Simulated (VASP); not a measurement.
Input of a VASP 6.6.1 run:

The input INCAR:

```
SYSTEM = AlPCl2
PREC     = Accurate       ! precision mode
ENCUT    = 520            ! plane-wave cutoff, eV
EDIFF    = 1E-6           ! SCF threshold, eV
ISMEAR   = 0              ! smearing method
SIGMA    = 0.02           ! smearing width, eV
LREAL    = .False.        ! projectors in reciprocal space
LASPH    = .True.         ! aspherical terms in the spheres
NELM     = 100            ! most SCF steps
ALGO     = Normal         ! electronic algorithm
ISIF     = 2              ! what is computed and relaxed
LWAVE    = .False.        ! write WAVECAR
LCHARG   = .False.        ! write CHGCAR
LDIPOL   = .True.       
IDIPOL   = 3            
DIPOL    = 0.5 0.5 0.472
GGA      = PE             ! functional
IVDW     = 12             ! dispersion correction
NBANDS   = 19             ! bands
```

File KPOINTS:

```
regular mesh
0
Gamma
  9 9 1
  0 0 0
```

Contents of POSCAR:

```
AlPCl2
1.0
    3.9298784129      0.0000000000      0.0000000000
   -1.9649392065      3.4033745394      0.0000000000
    0.0000000000      0.0000000000     33.9600000000
Al P Cl
1 1 2
Direct
    0.3333333333      0.6666666667      0.4832834612
    0.6666666667      0.3333333333      0.4606818304
    0.3333333333      0.6666666667      0.5450495319
    0.6666666667      0.3333333333      0.3996777558
```

Potentials or basis: VASP PAW PBE potentials, release 64 (Al, P, Cl).

Command:

```sh
$ cat potpaw_PBE.64/Al/POTCAR potpaw_PBE.64/P/POTCAR potpaw_PBE.64/Cl/POTCAR > POTCAR
$ mpirun -np 1 vasp_std > vasp.out
```

(1) Estimate the dispersion energy per atom.

(2) What does it give for the band gap on the k mesh?

Results:

(1) -0.168 eV.

(2) 1.90 eV, direct.

Time and hardware: the PBE+D3(BJ) single point behind this (4 atoms in its input) took 1.7 min (wall time) on one MPI rank of Intel Xeon 6975P-C (Granite Rapids). The host was shared with other jobs, which can slow a run.
